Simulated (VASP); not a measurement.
Calculation: optB86b-vdW, VASP's PBE PAW potentials (set 64) (plane waves; VASP).

Input for VASP

### POSCAR
```
Li2Se
3.0480270
  0.0000000000   0.9999999049   0.9999999049
  0.9999999049   0.0000000000   0.9999999049
  0.9999999049   0.9999999049   0.0000000000
Li Se
2 1
Cartesian
  0.4999999524   0.4999999524   0.4999999524
  1.4999998573   1.4999998573   1.4999998573
  1.9999998097   0.9999999049   0.9999999049
```

File KPOINTS:
```
Automatic mesh
0
Gamma
7 7 7
0 0 0
```

### INCAR
```
# general
SYSTEM    =  Li2Se
PREC      =  Accurate
ENCUT     =  520
LREAL     =  .FALSE.
LASPH     =  .TRUE.

# electronic loop
EDIFF     =  1E-7
NELM      =  100
ALGO      =  Normal
LMAXMIX   =  4

# smearing
ISMEAR    =  0
SIGMA     =  0.05

# functional
GGA       =  MK
LUSE_VDW  =  .TRUE.
AGGAC     =  0.0
PARAM1    =  0.1234
PARAM2    =  1.0

# ions
ISIF      =  2

# output
LWAVE     =  .FALSE.
LCHARG    =  .FALSE.
```

POTCAR, in this order: Li_sv Se (PBE.64 set). Program: vasp_std.

What VASP printed:

OUTCAR:
```
 ion  position               nearest neighbor table
   1  0.250  0.250  0.250-   3 2.64   3 2.64   3 2.64   3 2.64
   2  0.750  0.750  0.750-   3 2.64   3 2.64   3 2.64   3 2.64
   3  0.000  0.000  0.000-   2 2.64   2 2.64   2 2.64   1 2.64   1 2.64   1 2.64   2 2.64   1 2.64
  LATTYP: Found a face centered cubic cell.
 ALAT       =     6.0960534200
 Subroutine PRICEL returns:
 Original cell was already a primitive cell.
 Subroutine GETGRP returns: Found 48 space group operations
The static configuration has the point symmetry O_h .
The dynamic configuration has the point symmetry O_h .
 Subroutine INISYM returns: Found 48 space group operations
 Subroutine IBZKPT returns following result:
 Found     20 irreducible k-points:

 Following reciprocal coordinates:
            Coordinates               Weight
  0.000000  0.000000  0.000000      1.000000
  0.142857  0.000000  0.000000      8.000000
  0.285714  0.000000  0.000000      8.000000
  0.428571  0.000000  0.000000      8.000000
  0.142857  0.142857  0.000000      6.000000
  0.285714  0.142857  0.000000     24.000000
  0.428571  0.142857  0.000000     24.000000
 -0.428571  0.142857  0.000000     24.000000
 -0.285714  0.142857  0.000000     24.000000
 -0.142857  0.142857  0.000000     12.000000
  0.285714  0.285714  0.000000      6.000000
  0.428571  0.285714  0.000000     24.000000
 -0.428571  0.285714  0.000000     24.000000
 -0.285714  0.285714  0.000000     12.000000
  0.428571  0.428571  0.000000      6.000000
 -0.428571  0.428571  0.000000     12.000000
  0.428571  0.285714  0.142857     24.000000
 -0.428571  0.285714  0.142857     48.000000
 -0.428571  0.428571  0.142857     24.000000
 -0.285714  0.428571  0.142857     24.000000
   k-points           NKPTS =     20   k-points in BZ     NKDIM =     20   number of bands    NBANDS=     10
   number of dos      NEDOS =    301   number of ions     NIONS =      3
   total plane-waves  NPLWV =  32768
...
```

OSZICAR:
```
       N       E                     dE             d eps       ncg     rms          rms(c)
DAV:   1     0.419452904088E+02    0.41945E+02   -0.58445E+03   400   0.116E+03
DAV:   2    -0.149683515274E+01   -0.43442E+02   -0.41502E+02   466   0.197E+02
DAV:   3    -0.785529944498E+01   -0.63585E+01   -0.63428E+01   742   0.544E+01
DAV:   4    -0.807279666457E+01   -0.21750E+00   -0.21738E+00   530   0.123E+01
DAV:   5    -0.807913698100E+01   -0.63403E-02   -0.63396E-02   622   0.169E+00    0.270E+00
DAV:   6    -0.787251321605E+01    0.20662E+00   -0.39924E-01   432   0.274E+00    0.163E+00
DAV:   7    -0.785876725596E+01    0.13746E-01   -0.17730E-01   528   0.200E+00    0.727E-01
DAV:   8    -0.786709709119E+01   -0.83298E-02   -0.24580E-02   514   0.111E+00    0.213E-01
DAV:   9    -0.786703795514E+01    0.59136E-04   -0.17003E-03   566   0.241E-01    0.112E-01
DAV:  10    -0.786740108668E+01   -0.36313E-03   -0.63927E-04   432   0.165E-01    0.477E-02
DAV:  11    -0.786740245150E+01   -0.13648E-05   -0.24115E-05   556   0.394E-02    0.211E-02
DAV:  12    -0.786740899555E+01   -0.65440E-05   -0.21755E-05   446   0.280E-02    0.954E-03
DAV:  13    -0.786740787740E+01    0.11182E-05   -0.22187E-06   564   0.110E-02    0.258E-03
DAV:  14    -0.786740764214E+01    0.23526E-06   -0.95503E-08   444   0.296E-03    0.203E-04
DAV:  15    -0.786740766906E+01   -0.26920E-07   -0.33015E-08   246   0.162E-03
   1 F= -.78674077E+01 E0= -.78674077E+01  d E =-.821260E-15
```

File OUTCAR:
```
------------------------ aborting loop because EDIFF is reached ----------------------------------------
  FORCE on cell =-STRESS in cart. coord.  units (eV):
  Direction    XX          YY          ZZ          XY          YZ          ZX
  --------------------------------------------------------------------------------------
  Total       -0.6091323     -0.6091323     -0.6091323      0.0000000     -0.0000000     -0.0000000
  in kB      -17.2320099    -17.2320099    -17.2320099      0.0000000     -0.0000000     -0.0000000
  external PRESSURE =     -17.2320099 kB  Pullay stress =       0.0000000 kB
  volume of cell :       56.64
      direct lattice vectors                 reciprocal lattice vectors
     0.000000000  3.048026710  3.048026710    -0.164040557  0.164040557  0.164040557
     3.048026710  0.000000000  3.048026710     0.164040557 -0.164040557  0.164040557
     3.048026710  3.048026710  0.000000000     0.164040557  0.164040557 -0.164040557
 POSITION                                       TOTAL-FORCE (eV/Angst)
 -----------------------------------------------------------------------------------
      1.52401      1.52401      1.52401         0.000000      0.000000      0.000000
      4.57204      4.57204      4.57204        -0.000000     -0.000000     -0.000000
      0.00000      0.00000      0.00000         0.000000      0.000000      0.000000
 -----------------------------------------------------------------------------------
    total drift:                                0.000000     -0.000000      0.000000
  FREE ENERGIE OF THE ION-ELECTRON SYSTEM (eV)
  ---------------------------------------------------
  free  energy   TOTEN  =        -7.8674076691 eV

  energy  without entropy=       -7.8674076691  energy(sigma->0) =       -7.86740767
```
(Selected blocks of OUTCAR.)

The compound is Li2Se in the antifluorite structure. This cell is one point of a volume scan, at 1.06 of the reference volume.
